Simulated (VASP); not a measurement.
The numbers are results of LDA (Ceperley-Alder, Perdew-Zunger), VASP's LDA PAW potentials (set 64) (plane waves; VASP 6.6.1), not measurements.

Input for VASP

### KPOINTS
```
k-points along high-symmetry lines
15
Line-mode
Reciprocal
  0.000000   0.000000   0.000000 ! GAMMA
  0.500000  -0.500000   0.500000 ! H

  0.500000  -0.500000   0.500000 ! H
 -0.000000   0.000000   0.500000 ! N

 -0.000000   0.000000   0.500000 ! N
  0.000000   0.000000   0.000000 ! GAMMA

  0.000000   0.000000   0.000000 ! GAMMA
  0.250000   0.250000   0.250000 ! P

  0.250000   0.250000   0.250000 ! P
  0.500000  -0.500000   0.500000 ! H

  0.250000   0.250000   0.250000 ! P
 -0.000000   0.000000   0.500000 ! N
```

**POSCAR**
```
Cs
1
   -2.8740639606     2.8740639606     2.8740639606
    2.8740639606    -2.8740639606     2.8740639606
    2.8740639606     2.8740639606    -2.8740639606
Cs
1
Direct
  0.0000000000   0.0000000000   0.0000000000
```

**INCAR**
```
ALGO=Normal
EDIFF=1E-7
ENCUT=520
ICHARG=11
ISMEAR=0
LASPH=.True.
LCHARG=.False.
LMAXMIX=4
LORBIT=11
LREAL=.False.
LWAVE=.False.
NELM=100
PREC=Accurate
SIGMA=0.05
SYSTEM=Cs
```

POTCAR, in this order: Cs_sv (LDA.64 set). Program: vasp_std. Read from the step before: CHGCAR.

The run wrote:

### OSZICAR
```
       N       E                     dE             d eps       ncg     rms          rms(c)
DAV:   1     0.528327465128E+02    0.52833E+02   -0.31903E+03  1440   0.808E+02
DAV:   2     0.257868540904E+01   -0.50254E+02   -0.48845E+02  2000   0.124E+02
DAV:   3    -0.118285649309E+01   -0.37615E+01   -0.37613E+01  1504   0.425E+01
DAV:   4    -0.122346794059E+01   -0.40611E-01   -0.40611E-01  2584   0.533E+00
DAV:   5    -0.122351835572E+01   -0.50415E-04   -0.50415E-04  1888   0.105E-01
DAV:   6    -0.122351837314E+01   -0.17421E-07   -0.17237E-07  2456   0.271E-03
   1 F= -.12235184E+01 E0= -.12229350E+01  d E =-.116670E-02
```

**OUTCAR**
```
 val. band max:        0.9694908895   @ k =   0.1786   0.1786   0.1786

 cond. band min:       0.9897734116   @ k =   0.1429  -0.1429   0.5000



 k-point     1 :       0.0000    0.0000    0.0000
  band No.  band energies     occupation
      1     -22.9205      2.00000
      2      -9.6121      2.00000
      3      -9.6121      2.00000
      4      -9.6121      2.00000
      5      -1.0774      2.00000
      6       3.3351      0.00000
      7       3.3351      0.00000
      8       3.3351      0.00000

 k-point     2 :       0.0357   -0.0357    0.0357
  band No.  band energies     occupation
      1     -22.9200      2.00000
      2      -9.6170      2.00000
      3      -9.6142      2.00000
      4      -9.6142      2.00000
      5      -1.0422      2.00000
      6       3.3144      0.00000
      7       3.3144      0.00000
      8       3.3539      0.00000

 k-point     3 :       0.0714   -0.0714    0.0714
  band No.  band energies     occupation
      1     -22.9188      2.00000
      2      -9.6311      2.00000
      3      -9.6207      2.00000
      4      -9.6207      2.00000
      5      -0.9379      2.00000
      6       3.2609      0.00000
      7       3.2610      0.00000
      8       3.4100      0.00000

 k-point     4 :       0.1071   -0.1071    0.1071
  band No.  band energies     occupation
      1     -22.9169      2.00000
      2      -9.6525      2.00000
      3      -9.6313      2.00000
      4      -9.6313      2.00000
      5      -0.7688      2.00000
      6       3.1949      0.00000
      7       3.1949      0.00000
      8       3.5030      0.00000

 k-point     5 :       0.1429   -0.1429    0.1429
  band No.  band energies     occupation
      1     -22.9143      2.00000
      2      -9.6785      2.00000
      3      -9.6454      2.00000
      4      -9.6454      2.00000
      5      -0.5419      2.00000
      6       3.1374      0.00000
      7       3.1374      0.00000
      8       3.2862      0.00000
...
```

The density is held fixed in this step, so its total energy and stress have no physical meaning. Unless said otherwise, spin-orbit coupling is left out, though it shifts the bands of the heavy elements here.

The crystal is Cs in the bcc structure, a metal: the "val. band max" and "cond. band min" in the output only reflect the k-points sampled along the path and don't mark a gap. It was relaxed first, which changed the volume by -16 %.
